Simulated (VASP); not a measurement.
VASP runs on ZnCu₂GeS₄ (space group I-42m) share one base input (PBEsol GGA, plane waves, VASP's PBE PAW potentials (set 64)) and change the settings named in each case.

**INCAR**
```
LCHARG=.FALSE.
LWAVE=.FALSE.
LASPH=.TRUE.   ! aspherical one-centre terms
LMAXMIX=4
ISIF=2   ! forces and stress, cell fixed
GGA=PS
SIGMA=0.05   ! width (eV)
ISMEAR=-1
ALGO=Normal
ENCUT=300
LREAL=.FALSE.
SYSTEM=ZnCu2GeS4
EDIFF=1E-6
PREC=Accurate
NELM=100
```

**KPOINTS**
```
Automatic mesh
0
Gamma
  5 5 5
```

### POSCAR
```
ZnCu2GeS4
1.0
 -2.6100590000   2.6100590000   5.2471030000
  2.6100590000  -2.6100590000   5.2471030000
  2.6100590000   2.6100590000  -5.2471030000
Zn Cu Ge S
1 2 1 4
direct
  0.0000000000   0.0000000000   0.0000000000
  0.2500000000   0.7500000000   0.5000000000
  0.7500000000   0.2500000000   0.5000000000
  0.5000000000   0.5000000000   0.0000000000
  0.8701200000   0.8701200000   0.4855400000
  0.1298800000   0.6154200000   0.0000000000
  0.3845800000   0.3845800000   0.5144600000
  0.6154200000   0.1298800000   0.0000000000
```

POTCAR, in this order: Zn Cu Ge_d S (PBE.64 set). Program: vasp_std.

### Question
The input is changed, and against the base run the pressure falls by 0.50 GPa; the band gap rises by 0.02 eV. Name the change that produced these shifts.
A) GGA removed, POTCAR Zn Cu Ge_d S (LDA.64 set)
B) GGA_COMPAT = .FALSE., LNONCOLLINEAR = .TRUE., LSORBIT = .TRUE., MAGMOM = 0.0 0.0 0.0 0.0 0.0 0.0 0.0 0.0 0.0 0.0 0.0 0.0 0.0 0.0 0.0 0.0 0.0 0.0 0.0 0.0 0.0 0.0 0.0 0.0, program vasp_ncl
C) LDAU = .TRUE., LDAUJ = 0 0 0 0, LDAUL = 2 -1 -1 -1, LDAUTYPE = 2, LDAUU = 4.0 0 0 0
D) KPOINTS 4×4×4 Γ-centred mesh

### Answer
C, LDAU = .TRUE., LDAUJ = 0 0 0 0, LDAUL = 2 -1 -1 -1, LDAUTYPE = 2, LDAUU = 4.0 0 0 0

At this cut-off the stress carries a Pulay error, which pulls relaxed volumes low.

The structure comes from a computed database's ZnCu2GeS4 entry; how it stands against other phases isn't given here. The cell was not relaxed at this level, and it may have been scaled.
